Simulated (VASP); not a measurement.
Here is the system:

```yaml
crystal:
  lattice:
    - [1.47327, -2.52471, 0.00000]
    - [1.47327, 2.52471, 0.00000]
    - [0.00000, 0.00000, 2.79935]
  atoms:
    - { symbol: W, position: [0.00000, 0.00000, 0.00000] }
    - { symbol: C, position: [0.35019, 0.68352, 0.50000] }
```

The numbers are results of PBE GGA, VASP's PBE PAW potentials (set 64) (plane waves; VASP), not measurements. Settings: 520 eV cut-off, 13×13×12 Γ-centred mesh, first-order Methfessel-Paxton smearing of 0.10 eV, potentials W_sv C.

Question: Give the force on each atom (eV/Å).

Answer: 
```tsv
atom	Fx	Fy	Fz
W1	0.775	0.042	0.000
C2	-0.775	-0.042	0.000
```

Question: Give the stress tensor in GPa (positive for a compressed cell).

Answer: 
```
-0.99  -2.21   0.00
-2.21   3.78   0.00
 0.00   0.00  17.26
```
The pressure is its mean diagonal, 6.68 GPa.

The compound is WC in the wc structure. The cell was not relaxed at this level, atoms are displaced from their ideal sites.
